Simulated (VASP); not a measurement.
The cell holds one CdTe (zinc blende) (110) slab, with vacuum along c, ions free to move until forces fall under 0.03 eV/Å, no reconstruction beyond this cell, dipole correction on. Ionisation potential and electron affinity count from the cell's own band edges, surface states included.

Given:

```
CdTe
1.0
    6.62495     0.00000     0.00000
    0.00000     4.68454     0.00000
    0.00000     0.00000    24.70461
Cd Te
4 4
Direct
  0.95048   0.00000   0.61719
  0.52458   0.50000   0.55442
  0.02458   0.00000   0.44558
  0.45048   0.50000   0.38281
  0.27227   0.00000   0.54338
  0.75267   0.50000   0.65131
  0.25267   0.00000   0.34869
  0.77227   0.50000   0.45662
```

Calculation: PBE GGA, VASP's PBE PAW potentials (set 64) (plane waves; VASP 6.6.1). Run with 400 eV cut-off, 3×4×1 Γ-centred mesh, Gaussian smearing of 0.050 eV, potentials Cd Te.

Unless said otherwise, spin-orbit coupling is left out, though it shifts the bands of the heavy elements here.

```json
{
 "surface_energy": "0.21 J/m²",
 "ionisation_potential": "5.31 eV",
 "electron_affinity": "3.94 eV",
 "band gap (on the k-mesh)": "1.37 eV"
}
```

The cell is a thin slab with vacuum, built from CdTe (zinc blende): (110) face.
